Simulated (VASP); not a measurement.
```
CELL_PARAMETERS angstrom
      1.52389     0.87982     2.82587
     -1.52389     0.87982     2.82587
      0.00000    -1.75964     2.82587
ATOMIC_POSITIONS crystal
  Cl 0.22754 0.22754 0.22754
  Cl 0.77246 0.77246 0.77246
```

The numbers are results of PBEsol GGA, VASP's PBE PAW potentials (set 64) (plane waves; VASP 6.6.1), not measurements. Settings: 400 eV cut-off, 9×9×9 Γ-centred mesh, Gaussian smearing of 0.050 eV, potentials Cl.

Energy and stress use the plane-wave basis of the starting cell.

Q: The ions, cell shape and volume are relaxed. Predict the relaxed structure.

A: 
```
CELL_PARAMETERS angstrom
      1.87547     1.08281     3.37081
     -1.87547     1.08281     3.37081
      0.00000    -2.16561     3.37081
ATOMIC_POSITIONS crystal
  Cl 0.24996 0.24996 0.24996
  Cl 0.75004 0.75004 0.75004
```
Space group R-3m (166), at a tolerance of 0.03 Å.

Q: How do energy and volume change from the first to the last step?

A: The energy (σ→0) changes by -2846.7 meV/atom and the volume by +80.7 %, in 11 ionic steps.

The structure was generated: Cl was put into the A7 type (R-3m), which need not be its known phase. This run relaxes it. Symmetry was kept, so distortions that lower it aren't found.
